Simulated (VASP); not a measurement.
Level of theory: vdW-DF2, VASP's PBE PAW potentials (set 64) (plane waves; VASP 6.6.1).

Input for VASP

File KPOINTS:
```
K-points
0
gamma
 6 6 6
0 0 0
```

**INCAR**
```
AGGAC = 0.0
ALGO = Normal
EDIFF = 1E-6
EDIFFG = -0.02
ENCUT = 520
GGA = ML
IBRION = 2
ISIF = 3
ISMEAR = 0
LASPH = .True.
LCHARG = .False.
LMAXMIX = 4
LREAL = .False.
LUSE_VDW = .True.
LWAVE = .False.
NELM = 100
NSW = 60
PREC = Accurate
SIGMA = 0.05
SYSTEM = Li2Se
ZAB_VDW = -1.8867
```

**POSCAR**
```
Li2Se
1
    0.0000000000     2.9854506504     2.9854506504
    2.9854506504     0.0000000000     2.9854506504
    2.9854506504     2.9854506504     0.0000000000
Li Se
2 1
Direct
  0.2500000000   0.2500000000   0.2500000000
  0.7500000000   0.7500000000   0.7500000000
  0.0000000000   1.0000000000   0.0000000000
```

POTCAR, in this order: Li_sv Se (PBE.64 set). Program: vasp_std.

Output

**OUTCAR**
```
 ion  position               nearest neighbor table
   1  0.250  0.250  0.250-   3 2.59   3 2.59   3 2.59   3 2.59
   2  0.750  0.750  0.750-   3 2.59   3 2.59   3 2.59   3 2.59
   3  0.000  0.000  0.000-   2 2.59   2 2.59   2 2.59   1 2.59   2 2.59   1 2.59   1 2.59   1 2.59
  LATTYP: Found a face centered cubic cell.
 ALAT       =     5.9709013008
 Subroutine PRICEL returns:
 Original cell was already a primitive cell.
 Subroutine GETGRP returns: Found 48 space group operations
The static configuration has the point symmetry O_h .
The dynamic configuration has the point symmetry O_h .
 Subroutine INISYM returns: Found 48 space group operations
 Subroutine IBZKPT returns following result:
 Found     16 irreducible k-points:

 Following reciprocal coordinates:
            Coordinates               Weight
  0.000000  0.000000  0.000000      1.000000
  0.166667  0.000000  0.000000      8.000000
  0.333333  0.000000  0.000000      8.000000
  0.500000  0.000000  0.000000      4.000000
  0.166667  0.166667  0.000000      6.000000
  0.333333  0.166667  0.000000     24.000000
  0.500000  0.166667  0.000000     24.000000
 -0.333333  0.166667  0.000000     24.000000
...
```

### OSZICAR
```
       N       E                     dE             d eps       ncg     rms          rms(c)
DAV:   1     0.410686300093E+02    0.41069E+02   -0.58326E+03   320   0.118E+03
DAV:   2    -0.195708684275E+01   -0.43026E+02   -0.41198E+02   414   0.194E+02
DAV:   3    -0.788139768218E+01   -0.59243E+01   -0.59019E+01   546   0.546E+01
DAV:   4    -0.819149953283E+01   -0.31010E+00   -0.30998E+00   482   0.133E+01
DAV:   5    -0.819622733410E+01   -0.47278E-02   -0.47276E-02   486   0.174E+00    0.265E+00
DAV:   6    -0.792501639548E+01    0.27121E+00   -0.62958E-01   346   0.364E+00    0.150E+00
DAV:   7    -0.791734277517E+01    0.76736E-02   -0.25785E-01   440   0.273E+00    0.770E-01
DAV:   8    -0.792363741536E+01   -0.62946E-02   -0.32450E-02   348   0.175E+00    0.246E-01
DAV:   9    -0.792319365176E+01    0.44376E-03   -0.28089E-03   484   0.308E-01    0.118E-01
DAV:  10    -0.792308767663E+01    0.10598E-03   -0.46407E-04   346   0.228E-01    0.498E-02
DAV:  11    -0.792309069640E+01   -0.30198E-05   -0.25372E-05   428   0.482E-02    0.172E-02
DAV:  12    -0.792309362178E+01   -0.29254E-05   -0.17543E-05   374   0.240E-02    0.816E-03
DAV:  13    -0.792309226894E+01    0.13528E-05   -0.35506E-06   366   0.106E-02    0.109E-03
DAV:  14    -0.792309222740E+01    0.41538E-07   -0.54544E-08   194   0.208E-03
   1 F= -.79230922E+01 E0= -.79230922E+01  d E =-.792309E+01
       N       E                     dE             d eps       ncg     rms          rms(c)
DAV:   1    -0.797425212900E+01   -0.51160E-01   -0.68052E-01   340   0.592E+00    0.109E+00
DAV:   2    -0.794504284760E+01    0.29209E-01   -0.11456E-01   392   0.257E+00    0.622E-01
DAV:   3    -0.793922371698E+01    0.58191E-02   -0.19585E-02   350   0.861E-01    0.263E-01
DAV:   4    -0.793894145252E+01    0.28226E-03   -0.14482E-03   556   0.323E-01    0.790E-02
DAV:   5    -0.793895719138E+01   -0.15739E-04   -0.26164E-04   568   0.169E-01    0.398E-02
DAV:   6    -0.793895259782E+01    0.45936E-05   -0.14727E-05   452   0.434E-02    0.100E-02
DAV:   7    -0.793895431333E+01   -0.17155E-05   -0.72962E-06   398   0.209E-02    0.301E-03
DAV:   8    -0.793895425036E+01    0.62973E-07   -0.16437E-07   172   0.510E-03
   2 F= -.79389543E+01 E0= -.79389543E+01  d E =-.158620E-01
       N       E                     dE             d eps       ncg     rms          rms(c)
DAV:   1    -0.796254643640E+01   -0.23592E-01   -0.39121E-01   340   0.445E+00    0.830E-01
DAV:   2    -0.794534617092E+01    0.17200E-01   -0.66053E-02   392   0.195E+00    0.468E-01
DAV:   3    -0.794211371330E+01    0.32325E-02   -0.11062E-02   350   0.642E-01    0.200E-01
DAV:   4    -0.794197104384E+01    0.14267E-03   -0.85263E-04   554   0.252E-01    0.587E-02
DAV:   5    -0.794198097520E+01   -0.99314E-05   -0.14627E-04   536   0.127E-01    0.292E-02
DAV:   6    -0.794197943031E+01    0.15449E-05   -0.82869E-06   434   0.328E-02    0.784E-03
DAV:   7    -0.794198060669E+01   -0.11764E-05   -0.37137E-06   346   0.151E-02    0.210E-03
DAV:   8    -0.794198055825E+01    0.48440E-07   -0.12441E-07   172   0.435E-03
   3 F= -.79419806E+01 E0= -.79419806E+01  d E =-.188883E-01
```

### OUTCAR
```
------------------------ aborting loop because EDIFF is reached ----------------------------------------
  FORCE on cell =-STRESS in cart. coord.  units (eV):
  Direction    XX          YY          ZZ          XY          YZ          ZX
  --------------------------------------------------------------------------------------
  Total       -0.0274961     -0.0274961     -0.0274961     -0.0000000      0.0000000      0.0000000
  in kB       -0.7810883     -0.7810883     -0.7810883     -0.0000000      0.0000000      0.0000000
  external PRESSURE =      -0.7810883 kB  Pullay stress =       0.0000000 kB
  volume of cell :       56.40
      direct lattice vectors                 reciprocal lattice vectors
    -0.000000000  3.043805851  3.043805851    -0.164268033  0.164268033  0.164268033
     3.043805851 -0.000000000  3.043805851     0.164268033 -0.164268033  0.164268033
     3.043805851  3.043805851  0.000000000     0.164268033  0.164268033 -0.164268033
 POSITION                                       TOTAL-FORCE (eV/Angst)
 -----------------------------------------------------------------------------------
      1.52190      1.52190      1.52190         0.000000      0.000000     -0.000000
      4.56571      4.56571      4.56571        -0.000000     -0.000000      0.000000
     -0.00000      0.00000      0.00000        -0.000000     -0.000000     -0.000000
 -----------------------------------------------------------------------------------
    total drift:                                0.000000     -0.000000      0.000000
  FREE ENERGIE OF THE ION-ELECTRON SYSTEM (eV)
  ---------------------------------------------------
  free  energy   TOTEN  =        -7.9419805582 eV

  energy  without entropy=       -7.9419805582  energy(sigma->0) =       -7.94198056

 reached required accuracy - stopping structural energy minimisation
```
(Selected blocks of OUTCAR.)

### CONTCAR
```
Li2Se
   1.00000000000000
    -0.0000000000000000    3.0438058513835728    3.0438058513835728
     3.0438058513835728   -0.0000000000000000    3.0438058513835728
     3.0438058513835728    3.0438058513835728    0.0000000000000000
  Li              Se
     2     1
Direct
     0.2500000000000000    0.2500000000000000    0.2500000000000000
     0.7500000000000000    0.7500000000000000    0.7500000000000000
     0.0000000000000000    0.0000000000000000    0.0000000000000000
```

Energy and stress use the plane-wave basis of the starting cell.

The compound is Li2Se in the antifluorite structure. This run relaxes it. Symmetry was kept, so distortions that lower it aren't found. The start is the result of an earlier pass.
